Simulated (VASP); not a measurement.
# LaZnGe (P-6m2) in VASP: single point with PBEsol

Aim: the single point of LaZnGe with PBEsol.

Everything below comes from runs of VASP 6.6.1. Logs are shortened: lines on timing, memory, paths and dates and some standing lists are left out, and cuts for length are marked.

## Step 1: The crystal as given

The structure is hexagonal, space group P-6m2 (No. 187). The conventional cell has a = 4.347 Å, b = 4.347 Å, c = 4.564 Å, α = 90.00°, β = 90.00°, γ = 120.00°. La (site symmetry -6m2) is surrounded by 6 Ge at 3.39 Å and 6 Zn at 3.39 Å. Ge (site symmetry -6m2) has 3 Zn at 2.51 Å as nearest neighbours. Around Zn (site symmetry -6m2) lie 3 Ge at 2.51 Å.

The cell was built by a generator and needn't be a form met in nature.

## Step 2: Single point, PBEsol

INCAR

```
PREC = Accurate
ENCUT = 520
EDIFF = 1E-6
ISMEAR = 0
SIGMA = 0.1
LREAL = F
LASPH = T
NELM = 60
ALGO = Normal
ISIF = 2
LWAVE = F
LCHARG = F
GGA = PS
NBANDS = 26
```

KPOINTS

```
regular mesh
0
Gamma
  6 6 4
```

POSCAR

```
LaZnGe
1.0
    4.3470100000      0.0000000000      0.0000000000
   -2.1735100000      3.7646200000      0.0000000000
    0.0000000000      0.0000000000      4.5643700000
La Ge Zn
1 1 1
Direct
    0.0000000000      0.0000000000      0.0000000000
    0.3333333300      0.6666666700      0.5000000000
    0.6666666700      0.3333333300      0.5000000000
```

Potentials or basis: VASP PAW PBE potentials, release 64 (La, Ge_d, Zn).

The run is started by

```bash
$ cat potpaw_PBE.64/La/POTCAR potpaw_PBE.64/Ge_d/POTCAR potpaw_PBE.64/Zn/POTCAR > POTCAR
$ mpirun -np 1 vasp_std > vasp.out
```

OUTCAR:

```text
PREC = Accurate
   ENCUT = 520
   EDIFF = 1E-6
   ISMEAR = 0
   LREAL = F
   LASPH = T
   NELM = 60
   ISIF = 2
   GGA = PS

 ion  position               nearest neighbor table
   1  0.000  0.000  0.000-
   2  0.333  0.667  0.500-   3 2.51   3 2.51   3 2.51
   3  0.667  0.333  0.500-   2 2.51   2 2.51   2 2.51

  LATTYP: Found a hexagonal cell.
 ALAT       =     4.3470100000
 C/A-ratio  =     1.0500021854

  Lattice vectors:

 A1 = (   4.3470100000,   0.0000000000,   0.0000000000)
 A2 = (  -2.1735100000,   3.7646200000,   0.0000000000)
 A3 = (   0.0000000000,   0.0000000000,   4.5643700000)

Analysis of symmetry for initial positions (statically):
=====================================================================
 Subroutine PRICEL returns:
 Original cell was already a primitive cell.

 Routine SETGRP: Setting up the symmetry group for a
 hexagonal supercell.

 Subroutine GETGRP returns: Found 12 space group operations
 (whereof 12 operations were pure point group operations)
 out of a pool of 24 trial point group operations.

The static configuration has the point symmetry D_3h.

Analysis of symmetry for dynamics (positions and initial velocities):
=====================================================================
 Subroutine PRICEL returns:
 Original cell was already a primitive cell.

 Routine SETGRP: Setting up the symmetry group for a
 hexagonal supercell.

 Subroutine GETGRP returns: Found 12 space group operations
 (whereof 12 operations were pure point group operations)
 out of a pool of 24 trial point group operations.

The dynamic configuration has the point symmetry D_3h.

 Subroutine INISYM returns: Found 12 space group operations
 (whereof 12 operations are pure point group operations),
 and found     1 'primitive' translations

----------------------------------------------------------------------------------------

                                     Primitive cell

  volume of cell :      74.6952

  direct lattice vectors                    reciprocal lattice vectors
     4.347010000  0.000000000  0.000000000     0.230043179  0.132815835  0.000000000
    -2.173510000  3.764620000  0.000000000     0.000000000  0.265631060  0.000000000
     0.000000000  0.000000000  4.564370000     0.000000000  0.000000000  0.219088286

  length of vectors
     4.347010000  4.347011556  4.564370000     0.265631155  0.265631060  0.219088286

  position of ions in fractional coordinates (direct lattice)
     0.000000000  0.000000000  0.000000000
     0.333333330  0.666666670  0.500000000
     0.666666670  0.333333330  0.500000000

  ion indices of the primitive-cell ions
   primitive index   ion index
                 1           1
                 2           2
                 3           3

----------------------------------------------------------------------------------------

 KPOINTS: regular mesh

Automatic generation of k-mesh.
 Grid dimensions read from file:
 generate k-points for:    6    6    4

 Generating k-lattice:

  Cartesian coordinates                     Fractional coordinates (reciprocal lattice)
     0.038340530  0.022135973  0.000000000     0.166666667  0.000000000  0.000000000
     0.000000000  0.044271843  0.000000000     0.000000000  0.166666667  0.000000000
     0.000000000  0.000000000  0.054772072     0.000000000  0.000000000  0.250000000

  Length of vectors
     0.044271859  0.044271843  0.054772072

  Shift w.r.t. Gamma in fractional coordinates (k-lattice)
     0.000000000  0.000000000  0.000000000

 Subroutine IBZKPT returns following result:
 ===========================================

 Found     21 irreducible k-points:

 Following reciprocal coordinates:
            Coordinates               Weight
  0.000000  0.000000  0.000000      1.000000
  0.166667  0.000000  0.000000      6.000000
  0.333333  0.000000  0.000000      6.000000
  0.500000  0.000000  0.000000      3.000000
  0.166667  0.166667  0.000000      6.000000
  0.333333  0.166667  0.000000     12.000000
[... 13 lines left out ...]
  0.333333  0.166667  0.500000     12.000000
  0.333333  0.333333  0.500000      2.000000
   k-points           NKPTS =     21   k-points in BZ     NKDIM =     21   number of bands    NBANDS=     26
   number of dos      NEDOS =    301   number of ions     NIONS =      3
   total plane-waves  NPLWV =  36864
   dimension x,y,z NGX =    32 NGY =   32 NGZ =   36
   dimension x,y,z NGXF=    64 NGYF=   64 NGZF=   72
   ions per type =               1   1   1
   NGX,Y,Z   is equivalent  to a cutoff of  12.24, 12.24, 13.11 a.u.
   NGXF,Y,Z  is equivalent  to a cutoff of  24.48, 24.48, 26.22 a.u.
 SYSTEM =  unknown system
   PREC   = accura    normal or accurate (medium, high low for compatibility)
   ISTART =      0    job   : 0-new  1-cont  2-samecut
   ICHARG =      2    charge: 1-file 2-atom 10-const
   ISPIN  =      1    spin polarized calculation?
   LNONCOLLINEAR =      F non collinear calculations
   LSORBIT =      F    spin-orbit coupling
   LASPH  =      T    aspherical Exc in radial PAW
   ENCUT  =  520.0 eV  38.22 Ry    6.18 a.u.   8.08  8.08  8.49*2*pi/ulx,y,z
   NELM   =     60;   NELMIN=  2; NELMDL= -5     # of ELM steps
   EDIFF  = 0.1E-05   stopping-criterion for ELM
   LREAL  =      F    real-space projection
   EDIFFG = 0.1E-04   stopping-criterion for IOM
   NSW    =      0    number of steps for IOM
   IBRION =     -1    ionic relax: 0-MD 1-quasi-New 2-CG
   NFREE  =      0    steps in history (QN), initial steepest desc. (CG)
   ISIF   =      2    stress and relaxation
   ISYM   =      2    0-nonsym 1-usesym 2-fastsym
   POTIM  = 0.5000    time-step for ionic-motion
   TEBEG  =    0.0;   TEEND  =   0.0 temperature during run
   PSTRESS=    0.0 pullay stress
   NELECT =      37.0000    total number of electrons
   NUPDOWN=      -1.0000    fix difference up-down
   EMIN   =  10.00;   EMAX   =-10.00  energy-range for DOS
   EFERMI =   0.00;   METHOD = LEGACY
   ISMEAR =     0;   SIGMA  =   0.10  broadening in eV -4-tet -1-fermi 0-gaus
   EFERMI_NEDOS =   21; number of points for ismear=-14 and -15
   IALGO  =     38    algorithm
   IMIX   =      4    mixing-type and parameters
     AMIX     =   0.40;   BMIX     =  1.00
     AMIX_MAG =   1.60;   BMIX_MAG =  1.00
  volume/ion in A,a.u.               =      24.90       168.02
  Fermi-wavevector in a.u.,A,eV,Ry     =   1.295322  2.447804 22.828672  1.677860
  Thomas-Fermi vector in A             =   2.426849
   LORBIT       =      0    0 simple, 1 ext, 2 COOP (PROOUT), +10 PAW based schemes
   GGA     = PS    functional components
   LHFCALC =     F    Hartree Fock is set to
   AEXX    =    0.0000 exact exchange contribution
   IVDW    =     0    specifies the selected vdW correction
   LEPSILON=     F    determine dielectric tensor
   LRPA    =     F    only Hartree local field effects (RPA)
 non-spin polarized calculation
 Gauss-broadening in eV      SIGMA  =   0.10
  energy-cutoff  :      520.00
  volume of cell :       74.70
 maximum number of plane-waves:      2038
   NGX = 17   NGY = 17   NGZ = 17

 number of electron      36.9999994 magnetization

 Free energy of the ion-electron system (eV)
  ---------------------------------------------------
  ext. energy  EPLUGINS =         0.00000000
  ---------------------------------------------------
  free energy    TOTEN  =       -13.82864598 eV

  energy without entropy =      -13.80974093  energy(sigma->0) =      -13.81919345

 E-fermi :   5.5288     XC(G=0): -10.3036

 val. band max:        5.5015628694   @ k =   0.1667   0.0000   0.0000
 cond. band min:       5.5318727892   @ k =   0.3333   0.3333   0.2500
 fundamental gap:      0.0303099198
 Fermi energy:         5.5288250310

 k-point     1 :       0.0000    0.0000    0.0000
  band No.  band energies     occupation
      1     -27.2140      2.00000
      2     -18.2600      2.00000
      3     -18.2600      2.00000
      4     -18.2257      2.00000
      5     -18.2257      2.00000
      6     -18.2235      2.00000
[... 18 lines left out ...]
     25       7.6902      0.00000
     26       7.8484      0.00000

 k-point     2 :       0.1667    0.0000    0.0000
  band No.  band energies     occupation
      1     -27.2086      2.00000
      2     -18.2602      2.00000
      3     -18.2594      2.00000
      4     -18.2262      2.00000
      5     -18.2258      2.00000
      6     -18.2230      2.00000
[... 18 lines left out ...]
     25       7.6934      0.00000
     26       7.7107      0.00000

 k-point     3 :       0.3333    0.0000    0.0000
  band No.  band energies     occupation
      1     -27.1978      2.00000
      2     -18.2607      2.00000
      3     -18.2583      2.00000
      4     -18.2271      2.00000
      5     -18.2260      2.00000
      6     -18.2220      2.00000
[... 18 lines left out ...]
     25       7.6278      0.00000
     26       7.7732      0.00000

 k-point     4 :       0.5000    0.0000    0.0000
  band No.  band energies     occupation
      1     -27.1924      2.00000
      2     -18.2609      2.00000
      3     -18.2577      2.00000
      4     -18.2275      2.00000
      5     -18.2261      2.00000
      6     -18.2216      2.00000
[... 18 lines left out ...]
     25       7.6103      0.00000
     26       7.8389      0.00000

 k-point     5 :       0.1667    0.1667    0.0000
  band No.  band energies     occupation
      1     -27.2005      2.00000
      2     -18.2604      2.00000
      3     -18.2588      2.00000
      4     -18.2268      2.00000
      5     -18.2260      2.00000
      6     -18.2223      2.00000
[... 18 lines left out ...]
     25       7.6405      0.00000
     26       7.7519      0.00000

 k-point     6 :       0.3333    0.1667    0.0000
  band No.  band energies     occupation
      1     -27.1923      2.00000
      2     -18.2604      2.00000
      3     -18.2582      2.00000
      4     -18.2274      2.00000
      5     -18.2262      2.00000
      6     -18.2216      2.00000
[... 340 lines left out ...]
 k-point    18 :       0.5000    0.0000    0.5000
  band No.  band energies     occupation
      1     -27.1864      2.00000
      2     -18.2615      2.00000
      3     -18.2576      2.00000
      4     -18.2271      2.00000
      5     -18.2263      2.00000
      6     -18.2202      2.00000
[... 18 lines left out ...]
     25       7.5817      0.00000
     26       7.6340      0.00000

 k-point    19 :       0.1667    0.1667    0.5000
  band No.  band energies     occupation
      1     -27.1942      2.00000
      2     -18.2606      2.00000
      3     -18.2586      2.00000
      4     -18.2269      2.00000
      5     -18.2262      2.00000
      6     -18.2210      2.00000
[... 18 lines left out ...]
     25       7.5661      0.00000
     26       7.6087      0.00000

 k-point    20 :       0.3333    0.1667    0.5000
  band No.  band energies     occupation
      1     -27.1864      2.00000
      2     -18.2609      2.00000
      3     -18.2582      2.00000
      4     -18.2273      2.00000
      5     -18.2260      2.00000
      6     -18.2202      2.00000
[... 18 lines left out ...]
     25       7.5557      0.00000
     26       7.6239      0.00000

 k-point    21 :       0.3333    0.3333    0.5000
  band No.  band energies     occupation
      1     -27.1838      2.00000
      2     -18.2599      2.00000
      3     -18.2592      2.00000
      4     -18.2276      2.00000
      5     -18.2258      2.00000
      6     -18.2200      2.00000
[... 18 lines left out ...]
     25       7.5122      0.00000
     26       7.6206      0.00000

------------------------ aborting loop because EDIFF is reached ----------------------------------------

  FORCE on cell =-STRESS in cart. coord.  units (eV):
  Direction    XX          YY          ZZ          XY          YZ          ZX
  --------------------------------------------------------------------------------------
  -------------------------------------------------------------------------------------
  Total       -2.9627373     -2.9627356     -3.2076883      0.0000039     -0.0000000      0.0000000
  in kB      -63.5493487    -63.5493118    -68.8034345      0.0000844     -0.0000000      0.0000000
  external PRESSURE =     -65.3006983 kB  Pullay stress =       0.0000000 kB

 VOLUME and BASIS-vectors are now :
 -----------------------------------------------------------------------------
  energy-cutoff  :      520.00
  volume of cell :       74.70
      direct lattice vectors                 reciprocal lattice vectors
     4.347010000  0.000000000  0.000000000     0.230043179  0.132815835  0.000000000
    -2.173510000  3.764620000  0.000000000     0.000000000  0.265631060  0.000000000
     0.000000000  0.000000000  4.564370000     0.000000000  0.000000000  0.219088286

 POSITION                                       TOTAL-FORCE (eV/Angst)
 -----------------------------------------------------------------------------------
      0.00000      0.00000      0.00000         0.000000     -0.000000      0.000000
     -0.00000      2.50975      2.28219        -0.000000      0.000000      0.000000
      2.17350      1.25487      2.28219         0.000000     -0.000000      0.000000
 -----------------------------------------------------------------------------------
    total drift:                               -0.000026      0.000005      0.000000

  FREE ENERGIE OF THE ION-ELECTRON SYSTEM (eV)
  ---------------------------------------------------
  free  energy   TOTEN  =       -13.8286459770 eV

  energy  without entropy=      -13.8097409309  energy(sigma->0) =      -13.81919345
```

Wall time 19 s (1 thread of Intel Xeon 6975P-C (Granite Rapids), shared host); peak memory 0.22 GiB.

Results:

- Free energy: -13.8286 eV
- Pressure: -6.5 GPa
- Band gap on the k mesh: none (metal or under the smearing width)

Levels at points of the mesh, in eV from the Fermi level:
```tsv
k point	band 17	band 18	band 19	band 20	band 21	band 22
(0.00, 0.00, 0.00)	-0.61	-0.47	-0.24	0.30	1.76	1.76
(0.50, 0.00, 0.00)	-1.09	-1.04	-0.50	1.42	1.78	1.89
(0.00, 0.00, 0.50)	0.13	0.13	1.27	1.27	1.50	1.58
(0.50, 0.00, 0.50)	-1.94	-1.56	-0.17	1.45	1.90	1.94
```

Caveat: the PAW data sets were made with another functional, which shifts forces and pressure a little.
